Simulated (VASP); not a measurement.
# GePd (P-6m2) in VASP: a series of runs

The runs below take GePd through single point, relaxation of cell and atoms, with PBE.

All numbers are computed with VASP 6.6.1; they aren't measurements. Logs are shortened: lines on timing, memory, paths and dates and some standing lists are left out, and cuts for length are marked.

## 1. The cell of the first run

Symmetry: P-6m2, No. 187, hexagonal system. The conventional cell has a = 3.194 Å, b = 3.194 Å, c = 3.128 Å, α = 90.00°, β = 90.00°, γ = 120.00°. Ge (site symmetry -6m2) has 6 Pd at 2.42 Å and 8 Ge at 3.13 to 3.19 Å within 3.2 Å. Within 3.2 Å of Pd (site symmetry -6m2) lie 6 Ge at 2.42 Å and 8 Pd at 3.13 to 3.19 Å.

The cell was generated, and may not be a known phase.

## 2. Single point, PBE

Input file INCAR:

```
ALGO = Normal ; EDIFF = 1E-6
ENCUT = 500 ; GGA = PE
GGA_COMPAT = F ; ISIF = 2
ISMEAR = 0 ; LASPH = T
LCHARG = F ; LREAL = F
LWAVE = F ; NBANDS = 19
NELM = 120 ; PREC = Accurate
SIGMA = 0.1
```

Input file KPOINTS:

```
k-points
0
Gamma
  6 6 6
```

Input file POSCAR:

```
GePd
1.0
    3.1938606200      0.0000000000      0.0000000000
   -1.5969303100      2.7659644300      0.0000000000
    0.0000000000      0.0000000000      3.1275536600
Ge Pd
1 1
Direct
    0.3333333300      0.6666666700      0.5000000000
    0.0000000000      0.0000000000      0.0000000000
```

Potentials or basis: VASP PAW PBE potentials, release 64 (Ge_d, Pd).

The run is started by

```bash
$ cat potpaw_PBE.64/Ge_d/POTCAR potpaw_PBE.64/Pd/POTCAR > POTCAR
$ mpirun -np 1 vasp_std > vasp.out
```

OUTCAR:

```text
EDIFF = 1E-6
   ENCUT = 500
   GGA = PE
   ISIF = 2
   ISMEAR = 0
   LASPH = T
   LREAL = F
   NELM = 120
   PREC = Accurate

 ion  position               nearest neighbor table
   1  0.333  0.667  0.500-   2 2.42   2 2.42   2 2.42   2 2.42   2 2.42   2 2.42
   2  0.000  0.000  0.000-   1 2.42   1 2.42   1 2.42   1 2.42   1 2.42   1 2.42

  LATTYP: Found a hexagonal cell.
 ALAT       =     3.1938606200
 C/A-ratio  =     0.9792392443

  Lattice vectors:

 A1 = (   3.1938606200,   0.0000000000,   0.0000000000)
 A2 = (  -1.5969303100,   2.7659644300,   0.0000000000)
 A3 = (   0.0000000000,   0.0000000000,   3.1275536600)

Analysis of symmetry for initial positions (statically):
=====================================================================
 Subroutine PRICEL returns:
 Original cell was already a primitive cell.

 Routine SETGRP: Setting up the symmetry group for a
 hexagonal supercell.

 Subroutine GETGRP returns: Found 12 space group operations
 (whereof 12 operations were pure point group operations)
 out of a pool of 24 trial point group operations.

The static configuration has the point symmetry D_3h.

Analysis of symmetry for dynamics (positions and initial velocities):
=====================================================================
 Subroutine PRICEL returns:
 Original cell was already a primitive cell.

 Routine SETGRP: Setting up the symmetry group for a
 hexagonal supercell.

 Subroutine GETGRP returns: Found 12 space group operations
 (whereof 12 operations were pure point group operations)
 out of a pool of 24 trial point group operations.

The dynamic configuration has the point symmetry D_3h.

 Subroutine INISYM returns: Found 12 space group operations
 (whereof 12 operations are pure point group operations),
 and found     1 'primitive' translations

----------------------------------------------------------------------------------------

                                     Primitive cell

  volume of cell :      27.6291

  direct lattice vectors                    reciprocal lattice vectors
     3.193860620  0.000000000  0.000000000     0.313100701  0.180768774  0.000000000
    -1.596930310  2.765964430  0.000000000     0.000000000  0.361537549  0.000000000
     0.000000000  0.000000000  3.127553660     0.000000000  0.000000000  0.319738719

  length of vectors
     3.193860620  3.193860617  3.127553660     0.361537548  0.361537549  0.319738719

  position of ions in fractional coordinates (direct lattice)
     0.333333330  0.666666670  0.500000000
     0.000000000  0.000000000  0.000000000

  ion indices of the primitive-cell ions
   primitive index   ion index
                 1           1
                 2           2

----------------------------------------------------------------------------------------

 KPOINTS: k-points

Automatic generation of k-mesh.
 Grid dimensions read from file:
 generate k-points for:    6    6    6

 Generating k-lattice:

  Cartesian coordinates                     Fractional coordinates (reciprocal lattice)
     0.052183450  0.030128129  0.000000000     0.166666667  0.000000000  0.000000000
     0.000000000  0.060256258  0.000000000     0.000000000  0.166666667  0.000000000
     0.000000000  0.000000000  0.053289786     0.000000000  0.000000000  0.166666667

  Length of vectors
     0.060256258  0.060256258  0.053289786

  Shift w.r.t. Gamma in fractional coordinates (k-lattice)
     0.000000000  0.000000000  0.000000000

 Subroutine IBZKPT returns following result:
 ===========================================

 Found     28 irreducible k-points:

 Following reciprocal coordinates:
            Coordinates               Weight
  0.000000  0.000000  0.000000      1.000000
  0.166667  0.000000  0.000000      6.000000
  0.333333  0.000000  0.000000      6.000000
  0.500000  0.000000  0.000000      3.000000
  0.166667  0.166667  0.000000      6.000000
  0.333333  0.166667  0.000000     12.000000
[... 16 lines left out ...]
  0.166667  0.000000  0.500000      6.000000
  0.333333  0.000000  0.500000      6.000000
 [... further k-points ...]
   k-points           NKPTS =     28   k-points in BZ     NKDIM =     28   number of bands    NBANDS=     19
   number of dos      NEDOS =    301   number of ions     NIONS =      2
   total plane-waves  NPLWV =  13824
   dimension x,y,z NGX =    24 NGY =   24 NGZ =   24
   dimension x,y,z NGXF=    48 NGYF=   48 NGZF=   48
   ions per type =               1   1
   NGX,Y,Z   is equivalent  to a cutoff of  12.49, 12.49, 12.76 a.u.
   NGXF,Y,Z  is equivalent  to a cutoff of  24.98, 24.98, 25.51 a.u.
 SYSTEM =  unknown system
   PREC   = accura    normal or accurate (medium, high low for compatibility)
   ISTART =      0    job   : 0-new  1-cont  2-samecut
   ICHARG =      2    charge: 1-file 2-atom 10-const
   ISPIN  =      1    spin polarized calculation?
   LNONCOLLINEAR =      F non collinear calculations
   LSORBIT =      F    spin-orbit coupling
   LASPH  =      T    aspherical Exc in radial PAW
   ENCUT  =  500.0 eV  36.75 Ry    6.06 a.u.   5.82  5.82  5.70*2*pi/ulx,y,z
   NELM   =    120;   NELMIN=  2; NELMDL= -5     # of ELM steps
   EDIFF  = 0.1E-05   stopping-criterion for ELM
   LREAL  =      F    real-space projection
   EDIFFG = 0.1E-04   stopping-criterion for IOM
   NSW    =      0    number of steps for IOM
   IBRION =     -1    ionic relax: 0-MD 1-quasi-New 2-CG
   NFREE  =      0    steps in history (QN), initial steepest desc. (CG)
   ISIF   =      2    stress and relaxation
   ISYM   =      2    0-nonsym 1-usesym 2-fastsym
   POTIM  = 0.5000    time-step for ionic-motion
   TEBEG  =    0.0;   TEEND  =   0.0 temperature during run
   PSTRESS=    0.0 pullay stress
   NELECT =      24.0000    total number of electrons
   NUPDOWN=      -1.0000    fix difference up-down
   EMIN   =  10.00;   EMAX   =-10.00  energy-range for DOS
   EFERMI =   0.00;   METHOD = LEGACY
   ISMEAR =     0;   SIGMA  =   0.10  broadening in eV -4-tet -1-fermi 0-gaus
   EFERMI_NEDOS =   21; number of points for ismear=-14 and -15
   IALGO  =     38    algorithm
   IMIX   =      4    mixing-type and parameters
     AMIX     =   0.40;   BMIX     =  1.00
     AMIX_MAG =   1.60;   BMIX_MAG =  1.00
  volume/ion in A,a.u.               =      13.81        93.23
  Fermi-wavevector in a.u.,A,eV,Ry     =   1.562030  2.951809 33.197384  2.439939
  Thomas-Fermi vector in A             =   2.665009
   LORBIT       =      0    0 simple, 1 ext, 2 COOP (PROOUT), +10 PAW based schemes
   GGA     = PE    functional components
   LHFCALC =     F    Hartree Fock is set to
   AEXX    =    0.0000 exact exchange contribution
   IVDW    =     0    specifies the selected vdW correction
   LEPSILON=     F    determine dielectric tensor
   LRPA    =     F    only Hartree local field effects (RPA)
 non-spin polarized calculation
 Gauss-broadening in eV      SIGMA  =   0.10
  energy-cutoff  :      500.00
  volume of cell :       27.63
 maximum number of plane-waves:       716
 NGX is ok and might be reduce to    24
   NGX = 11   NGY = 11   NGZ = 11

 number of electron      24.0000022 magnetization

 Free energy of the ion-electron system (eV)
  ---------------------------------------------------
  ext. energy  EPLUGINS =         0.00000000
  ---------------------------------------------------
  free energy    TOTEN  =        -9.47184447 eV

  energy without entropy =       -9.46220518  energy(sigma->0) =       -9.46702483

 E-fermi :  11.8801     XC(G=0): -13.1799

 val. band max:       11.8537243004   @ k =   0.3333   0.1667   0.1667
 cond. band min:      11.9276040010   @ k =   0.1667   0.0000   0.1667
 fundamental gap:      0.0738797006
 Fermi energy:        11.8800652932

 k-point     1 :       0.0000    0.0000    0.0000
  band No.  band energies     occupation
      1     -13.7814      2.00000
      2     -13.7469      2.00000
      3     -13.7469      2.00000
      4     -13.7322      2.00000
      5     -13.7322      2.00000
      6      -2.1383      2.00000
[... 11 lines left out ...]
     18      21.8626      0.00000
     19      27.1214      0.00000

 k-point     2 :       0.1667    0.0000    0.0000
  band No.  band energies     occupation
      1     -13.7746      2.00000
      2     -13.7489      2.00000
      3     -13.7351      2.00000
      4     -13.7346      2.00000
      5     -13.7339      2.00000
      6      -1.6016      2.00000
[... 11 lines left out ...]
     18      24.1644      0.00000
     19      27.4045      0.00000

 k-point     3 :       0.3333    0.0000    0.0000
  band No.  band energies     occupation
      1     -13.7774      2.00000
      2     -13.7406      2.00000
      3     -13.7396      2.00000
      4     -13.7372      2.00000
      5     -13.7079      2.00000
      6      -0.1512      2.00000
[... 11 lines left out ...]
     18      25.8574      0.00000
     19      27.9809      0.00000

 k-point     4 :       0.5000    0.0000    0.0000
  band No.  band energies     occupation
      1     -13.7830      2.00000
      2     -13.7434      2.00000
      3     -13.7421      2.00000
      4     -13.7273      2.00000
      5     -13.6949      2.00000
      6       1.1069      2.00000
[... 11 lines left out ...]
     18      25.7356      0.00000
     19      28.2167      0.00000

 k-point     5 :       0.1667    0.1667    0.0000
  band No.  band energies     occupation
      1     -13.7639      2.00000
      2     -13.7524      2.00000
      3     -13.7435      2.00000
      4     -13.7341      2.00000
      5     -13.7149      2.00000
      6      -0.5973      2.00000
[... 11 lines left out ...]
     18      25.3964      0.00000
     19      27.1053      0.00000
[... 334 lines left out ...]
      2     -13.7560      2.00000
      3     -13.7205      2.00000
      4     -13.7205      2.00000
      5     -13.6848      2.00000
      6       1.9631      2.00000
[... 11 lines left out ...]
     18      26.4892      0.00000
     19      28.1636      0.00000

 k-point    22 :       0.0000    0.0000    0.5000
  band No.  band energies     occupation
      1     -13.7587      2.00000
      2     -13.7587      2.00000
      3     -13.7496      2.00000
      4     -13.7496      2.00000
      5     -13.7034      2.00000
      6       0.7741      2.00000
[... 11 lines left out ...]
     18      26.4450      0.00000
     19      26.4455      0.00000

 k-point    23 :       0.1667    0.0000    0.5000
  band No.  band energies     occupation
      1     -13.7573      2.00000
      2     -13.7560      2.00000
      3     -13.7486      2.00000
      4     -13.7433      2.00000
      5     -13.6943      2.00000
      6       0.9482      2.00000
[... 11 lines left out ...]
     18      24.4703      0.00000
     19      25.9866      0.00000

 k-point    24 :       0.3333    0.0000    0.5000
  band No.  band energies     occupation
      1     -13.7682      2.00000
      2     -13.7566      2.00000
      3     -13.7466      2.00000
      4     -13.7122      2.00000
      5     -13.6739      2.00000
      6       1.3767      2.00000
[... 11 lines left out ...]
     18      24.9055      0.00000
     19      29.9599      0.00000

 [... further k-points ...]

------------------------ aborting loop because EDIFF is reached ----------------------------------------

  FORCE on cell =-STRESS in cart. coord.  units (eV):
  Direction    XX          YY          ZZ          XY          YZ          ZX
  --------------------------------------------------------------------------------------
  -------------------------------------------------------------------------------------
  Total        7.1335527      7.1335527      8.4583587      0.0000000      0.0000000     -0.0000000
  in kB      413.6653447    413.6653438    490.4891011      0.0000000      0.0000000     -0.0000000
  external PRESSURE =     439.2732632 kB  Pullay stress =       0.0000000 kB

 VOLUME and BASIS-vectors are now :
 -----------------------------------------------------------------------------
  energy-cutoff  :      500.00
  volume of cell :       27.63
      direct lattice vectors                 reciprocal lattice vectors
     3.193860620  0.000000000  0.000000000     0.313100701  0.180768774  0.000000000
    -1.596930310  2.765964430  0.000000000     0.000000000  0.361537549  0.000000000
     0.000000000  0.000000000  3.127553660     0.000000000  0.000000000  0.319738719

 POSITION                                       TOTAL-FORCE (eV/Angst)
 -----------------------------------------------------------------------------------
     -0.00000      1.84398      1.56378         0.000000      0.000000      0.000000
      0.00000      0.00000      0.00000        -0.000000      0.000000      0.000000
 -----------------------------------------------------------------------------------
    total drift:                                0.000007     -0.000004     -0.000000

  FREE ENERGIE OF THE ION-ELECTRON SYSTEM (eV)
  ---------------------------------------------------
  free  energy   TOTEN  =        -9.4718444744 eV

  energy  without entropy=       -9.4622051831  energy(sigma->0) =       -9.46702483
```

It took 18 s on 1 thread of Intel Xeon 8259CL, shared host; peak memory 0.14 GiB.

What came out:

```
Free energy            : -9.4718 eV
Pressure               : 43.9 GPa
Band gap on the k mesh : zero (bands 12 and 13 overlap by 4.53 eV)
```

Caveat: the k points lie up to 0.38 Å⁻¹ apart, too coarse for converged energies and pressures of a metal.

## 3. Single point, PBE

This run uses another cell than the first one, of 17.43 Å³/atom.

Input file INCAR:

```
SYSTEM = GePd
PREC = Accurate
ENCUT = 500
EDIFF = 1E-6
ISMEAR = 0
SIGMA = 0.1
LREAL = .FALSE.
LASPH = .TRUE.
NELM = 120
ALGO = Normal
ISIF = 2
LWAVE = .FALSE.
LCHARG = .FALSE.
GGA = PE
NBANDS = 19
GGA_COMPAT = .FALSE.
```

Input file KPOINTS:

```
regular mesh
0
G
  6 6 6
  0 0 0
```

Input file POSCAR:

```
GePd
1.0
    3.6294226277      0.0000000000      0.0000000000
   -1.8147113139      3.1431721967      0.0000000000
    0.0000000000      0.0000000000      3.0565119823
Ge Pd
1 1
Direct
    0.3333333333      0.6666666667      0.5000000000
    0.0000000000      0.0000000000      0.0000000000
```

Potentials or basis: VASP PAW PBE potentials, release 64 (Ge_d, Pd).

The run is started by

```bash
$ cat potpaw_PBE.64/Ge_d/POTCAR potpaw_PBE.64/Pd/POTCAR > POTCAR
$ mpirun -np 1 vasp_std > vasp.out
```

Run time: 29 s. Hardware: 1 thread of Intel Xeon 8259CL, shared host; peak memory 0.16 GiB.

Results (log left out):

| Quantity | Value |
| --- | --- |
| Free energy | -10.2521 eV |
| Pressure | 0.1 GPa |
| Band gap on the k mesh | zero (bands 12 and 13 overlap by 5.66 eV) |

Levels at points of the mesh, in eV from the Fermi level:
| k point | band 10 | band 11 | band 12 | band 13 | band 14 | band 15 |
| --- | --- | --- | --- | --- | --- | --- |
| (0.00, 0.00, 0.00) | -2.78 | -2.78 | 3.57 | 3.60 | 3.60 | 5.34 |
| (0.50, 0.00, 0.00) | -2.97 | -2.86 | -2.08 | 0.05 | 5.86 | 6.44 |
| (0.00, 0.00, 0.50) | -3.43 | -3.43 | -1.08 | 4.37 | 4.37 | 8.49 |
| (0.50, 0.00, 0.50) | -2.67 | -2.14 | -1.51 | 0.50 | 2.42 | 5.15 |

## 4. Relaxation of cell and atoms, PBE

Input file INCAR:

```
  PREC = Accurate
  ENCUT = 500
  EDIFF = 1E-7
  ISMEAR = 0
  SIGMA = 0.1
  LREAL = F
  LASPH = T
  NELM = 120
  ALGO = Normal
  ISIF = 3
  LWAVE = F
  LCHARG = F
  GGA = PE
  IBRION = 2
  NSW = 90
  EDIFFG = -0.04
  GGA_COMPAT = F
  NELMIN = 4
```

Input file KPOINTS:

```
regular mesh
0
Gamma
  6 6 6
```

Input file POSCAR:

```
GePd
1.0
    3.1938606200      0.0000000000      0.0000000000
   -1.5969303100      2.7659644300      0.0000000000
    0.0000000000      0.0000000000      3.1275536600
Ge Pd
1 1
Direct
    0.3333333300      0.6666666700      0.5000000000
    0.0000000000      0.0000000000      0.0000000000
```

The run is started by

```bash
$ cat potpaw_PBE.64/Ge_d/POTCAR potpaw_PBE.64/Pd/POTCAR > POTCAR
$ mpirun -np 1 vasp_std > vasp.out
```

Wall time 3.6 min (1 thread of Intel Xeon 8259CL, shared host); peak memory 0.15 GiB.

The run converged. Its results:

| Property | Result |
| --- | --- |
| Free energy | -10.2900 eV |
| Relaxed volume | 16.14 Å³/atom |
| Relaxed cell | a = 3.055 Å, b = 3.055 Å, c = 3.994 Å, α = 90.00°, β = 90.00°, γ = 120.00° |
| Space group after relaxing (to 0.1 Å) | P-6m2 (No. 187) |
| Energy gained by relaxing | 409.1 meV/atom |
| Ionic steps | 16 |
| Pressure after relaxing | -0.1 GPa |
| Band gap on the k mesh | zero (bands 12 and 13 overlap by 1.56 eV) |

Step by step:
| step | energy change (eV) | largest force (eV/Å) | pressure (GPa) | volume (Å³) |
| --- | --- | --- | --- | --- |
| 1 | 0.0000 | 0.0000 | 43.72 | 27.63 |
| 2 | 0.0457 | 0.0000 | -15.78 | 45.60 |
| 3 | -0.7230 | 0.0000 | -1.38 | 34.63 |
| 4 | -0.7244 | 0.0000 | -0.46 | 34.37 |
| 5 | -0.7245 | 0.0000 | 0.01 | 34.22 |
| 6 | -0.7298 | 0.0000 | -0.18 | 34.19 |
| 7 | -0.7417 | 0.0000 | -0.42 | 34.12 |
| 8 | -0.7591 | 0.0000 | -1.09 | 33.94 |
| 9 | -0.7936 | 0.0000 | -0.70 | 33.41 |
| 10 | -0.7860 | 0.0000 | 0.53 | 31.78 |
| 11 | -0.8142 | 0.0000 | -1.51 | 32.86 |
| 12 | -0.8163 | 0.0000 | -1.47 | 32.66 |
| 13 | -0.8160 | 0.0000 | -1.51 | 32.74 |
| 14 | -0.8138 | 0.0000 | 1.87 | 31.70 |
| 15 | -0.8181 | 0.0000 | -0.19 | 32.31 |
| 16 | -0.8182 | 0.0000 | -0.06 | 32.29 |

Final structure:
```yaml
crystal:
  lattice:
    - [3.05533, 0.00000, 0.00000]
    - [-1.52766, 2.64599, 0.00000]
    - [0.00000, 0.00000, 3.99407]
  atoms:
    - { symbol: Ge, position: [0.33333, 0.66667, 0.50000] }
    - { symbol: Pd, position: [0.00000, 0.00000, 0.00000] }
```

Levels at points of the mesh, in eV from the Fermi level:
```csv
k point,band 8,band 9,band 10,band 11,band 12,band 13,band 14,band 15,band 16
"(0.00, 0.00, 0.00)",-3.17,-3.17,-2.42,-2.42,-2.08,3.20,7.15,7.15,11.08
"(0.50, 0.00, 0.00)",-4.79,-4.20,-2.74,-1.40,-0.35,3.00,3.68,5.25,8.06
"(0.00, 0.00, 0.50)",-3.46,-3.05,-3.05,-2.63,-2.63,7.19,7.19,11.01,11.35
"(0.50, 0.00, 0.50)",-4.82,-3.32,-2.75,-1.38,-1.31,-0.35,2.92,5.45,7.71
```

Caveat: the k points lie up to 0.40 Å⁻¹ apart in the final cell, too coarse for converged energies and pressures of a metal; the volume moved by over 15 % at a fixed basis, so the end points are rough.

## 5. Summary

```tsv
task	cell	gap on the mesh (eV)	pressure (GPa)
single point	a = 3.194, b = 3.194, c = 3.128 Å, angles 90.0, 90.0, 120.0°, 2 atoms	none	43.9
single point	a = 3.629, b = 3.629, c = 3.057 Å, angles 90.0, 90.0, 120.0°, 2 atoms	none	0.1
relaxation of cell and atoms	relaxed from a = 3.194, b = 3.194, c = 3.128 Å, angles 90.0, 90.0, 120.0°, 2 atoms	none	-0.1
```

Alike in all rows: level PBE; potentials or basis VASP PAW PBE potentials, release 64 (Ge_d, Pd); no spin polarisation; k mesh 6 × 6 × 6; cutoff (eV) 500; smearing gaussian 0.1 eV.

Caveats: some runs use coarse meshes; the volume moved by over 15 % at a fixed basis, so the end points are rough (at least some runs).

Absolute energies hang on the potentials; compare differences alone.

The gap in the log of VASP goes by the Fermi energy; the results here count the filled bands.